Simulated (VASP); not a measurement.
Calculation: PBE GGA, VASP's PBE PAW potentials (set 64) (plane waves; VASP).

A VASP calculation is set up with these files.

KPOINTS:
```
Automatic mesh
0
Gamma
12 12 12
0 0 0
```

### INCAR
```
# general
SYSTEM   =  NbC
PREC     =  Accurate
ENCUT    =  750
LREAL    =  F
LASPH    =  T

# electronic loop
EDIFF    =  1E-6
NELM     =  100
ALGO     =  Normal
LMAXMIX  =  4

# smearing
ISMEAR   =  1
SIGMA    =  0.1

# functional
GGA      =  PE

# ions
ISIF     =  2

# output
LWAVE    =  F
LCHARG   =  F
```

**POSCAR**
```
NbC
4.55940
  0.0000000000   0.5000000000   0.5000000000
  0.5000000000   0.0000000000   0.5000000000
  0.5000000000   0.5000000000   0.0000000000
Nb C
1 1
Cart
  0.0000000000   0.0000000000   0.0000000000
  0.5000000000   0.5000000000   0.5000000000
```

POTCAR, in this order: Nb_sv C (PBE.64 set). Program: vasp_std.

Output

File OSZICAR:
```
       N       E                     dE             d eps       ncg     rms          rms(c)
DAV:   1     0.195928478723E+03    0.19593E+03   -0.11342E+04  1728   0.187E+03
DAV:   2    -0.104523374890E+02   -0.20638E+03   -0.19847E+03  1876   0.574E+02
DAV:   3    -0.233977578691E+02   -0.12945E+02   -0.12299E+02  2524   0.117E+02
DAV:   4    -0.242881652657E+02   -0.89041E+00   -0.88523E+00  2724   0.301E+01
DAV:   5    -0.243220204285E+02   -0.33855E-01   -0.33804E-01  2636   0.487E+00    0.124E+01
DAV:   6    -0.206773317646E+02    0.36447E+01   -0.20715E+01  2680   0.391E+01    0.392E+00
DAV:   7    -0.204973013819E+02    0.18003E+00   -0.10306E+00  2592   0.108E+01    0.214E+00
DAV:   8    -0.204903753862E+02    0.69260E-02   -0.13094E-01  2608   0.431E+00    0.662E-01
DAV:   9    -0.204881020994E+02    0.22733E-02   -0.18250E-02  2608   0.142E+00    0.329E-01
DAV:  10    -0.204884168338E+02   -0.31473E-03   -0.11022E-03  2408   0.464E-01    0.821E-02
DAV:  11    -0.204883884307E+02    0.28403E-04   -0.29725E-04  2628   0.152E-01    0.234E-02
DAV:  12    -0.204883895914E+02   -0.11607E-05   -0.16617E-05  2436   0.425E-02    0.643E-03
DAV:  13    -0.204883892226E+02    0.36876E-06   -0.14538E-06  1776   0.179E-02
   1 F= -.20488389E+02 E0= -.20487897E+02  d E =-.147615E-02
```

OUTCAR:
```
------------------------ aborting loop because EDIFF is reached ----------------------------------------
  FORCE on cell =-STRESS in cart. coord.  units (eV):
  Direction    XX          YY          ZZ          XY          YZ          ZX
  --------------------------------------------------------------------------------------
  Total       -2.0441076     -2.0441076     -2.0441076     -0.0000000      0.0000000      0.0000000
  in kB     -138.2137495   -138.2137495   -138.2137495     -0.0000000      0.0000000      0.0000000
  external PRESSURE =    -138.2137495 kB  Pullay stress =       0.0000000 kB
  volume of cell :       23.70
      direct lattice vectors                 reciprocal lattice vectors
     0.000000000  2.279700000  2.279700000    -0.219327104  0.219327104  0.219327104
     2.279700000  0.000000000  2.279700000     0.219327104 -0.219327104  0.219327104
     2.279700000  2.279700000  0.000000000     0.219327104  0.219327104 -0.219327104
  FREE ENERGIE OF THE ION-ELECTRON SYSTEM (eV)
  ---------------------------------------------------
  free  energy   TOTEN  =       -20.4883892226 eV

  energy  without entropy=      -20.4869130679  energy(sigma->0) =      -20.48789717
```
(Selected blocks of OUTCAR.)

The compound is NbC in the rock salt structure. The cell was not relaxed at this level. The run is one of a series of settings (ENCUT = 750 against the base run), some of them coarse on purpose. The electron count is odd and the run is not spin-polarised, which forces a metal.
